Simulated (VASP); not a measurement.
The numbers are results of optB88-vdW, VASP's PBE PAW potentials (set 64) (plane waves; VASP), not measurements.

VASP ran on this input.

**INCAR**
```
SYSTEM = Cu3Au
PREC = Accurate
ENCUT = 520
EDIFF = 1E-7
NELM = 100
ALGO = Normal
LREAL = .FALSE.
LASPH = .TRUE.
ISMEAR = 1
SIGMA = 0.1
GGA = BO
PARAM1 = 0.1833333333
PARAM2 = 0.22
LUSE_VDW = .TRUE.
AGGAC = 0.0
LMAXMIX = 6
LWAVE = .FALSE.
LCHARG = .FALSE.
ISIF = 2
```

### KPOINTS
```
K-points
0
Gamma
8 8 8
0 0 0
```

**POSCAR**
```
Cu3Au
3.7040750
  0.9999999953   0.0000000000   0.0000000000
  0.0000000000   0.9999999953   0.0000000000
  0.0000000000   0.0000000000   0.9999999953
Cu Au
3 1
Cartesian
  0.0000000000   0.4999999977   0.4999999977
  0.4999999977   0.0000000000   0.4999999977
  0.4999999977   0.4999999977   0.0000000000
  0.0000000000   0.0000000000   0.0000000000
```

POTCAR, in this order: Cu Au (PBE.64 set). Program: vasp_std.

The run wrote:

**OSZICAR**
```
       N       E                     dE             d eps       ncg     rms          rms(c)
DAV:   1     0.371568771510E+03    0.37157E+03   -0.20783E+04  1892   0.277E+03
DAV:   2     0.301240437333E+02   -0.34144E+03   -0.33122E+03  1826   0.453E+02
DAV:   3    -0.407732507788E+01   -0.34201E+02   -0.32709E+02  2204   0.183E+02
DAV:   4    -0.517541932201E+01   -0.10981E+01   -0.10926E+01  2476   0.365E+01
DAV:   5    -0.518917143160E+01   -0.13752E-01   -0.13746E-01  2646   0.332E+00    0.151E+01
DAV:   6    -0.363785533551E+01    0.15513E+01   -0.20249E+01  2040   0.101E+02    0.643E+00
DAV:   7    -0.292763738746E+01    0.71022E+00   -0.51693E+00  2248   0.735E+01    0.524E+00
DAV:   8    -0.288623375706E+01    0.41404E-01   -0.30797E-01  2738   0.940E+00    0.320E+00
DAV:   9    -0.287649786376E+01    0.97359E-02   -0.17745E-01  2794   0.105E+01    0.147E+00
DAV:  10    -0.286229126550E+01    0.14207E-01   -0.74482E-02  2970   0.725E+00    0.170E-01
DAV:  11    -0.286277285654E+01   -0.48159E-03   -0.66328E-03  2536   0.942E-01    0.161E-01
DAV:  12    -0.286264293815E+01    0.12992E-03   -0.41313E-04  2760   0.277E-01    0.208E-02
DAV:  13    -0.286264047796E+01    0.24602E-05   -0.82758E-05  2538   0.879E-02    0.690E-03
DAV:  14    -0.286264017887E+01    0.29909E-06   -0.27593E-06  2074   0.190E-02    0.509E-03
DAV:  15    -0.286263962438E+01    0.55449E-06   -0.23866E-07  1324   0.120E-02    0.147E-03
DAV:  16    -0.286263955752E+01    0.66861E-07   -0.36432E-07  1644   0.646E-03
   1 F= -.28626396E+01 E0= -.28621685E+01  d E =-.141325E-02
```

File OUTCAR:
```
------------------------ aborting loop because EDIFF is reached ----------------------------------------
  FORCE on cell =-STRESS in cart. coord.  units (eV):
  Direction    XX          YY          ZZ          XY          YZ          ZX
  --------------------------------------------------------------------------------------
  Total        3.3810837      3.3810837      3.3810837      0.0000000     -0.0000000      0.0000000
  in kB      106.5926351    106.5926351    106.5926351      0.0000000     -0.0000000      0.0000000
  external PRESSURE =     106.5926351 kB  Pullay stress =       0.0000000 kB
  volume of cell :       50.82
      direct lattice vectors                 reciprocal lattice vectors
     3.704074983  0.000000000  0.000000000     0.269972936  0.000000000  0.000000000
     0.000000000  3.704074983  0.000000000     0.000000000  0.269972936  0.000000000
     0.000000000  0.000000000  3.704074983     0.000000000  0.000000000  0.269972936
  FREE ENERGIE OF THE ION-ELECTRON SYSTEM (eV)
  ---------------------------------------------------
  free  energy   TOTEN  =        -2.8626395575 eV

  energy  without entropy=       -2.8612263123  energy(sigma->0) =       -2.86216848
```
(Selected blocks of OUTCAR.)

The compound is Cu3Au in the L1_2 structure. This cell is one point of a volume scan, at 0.94 of the reference volume.
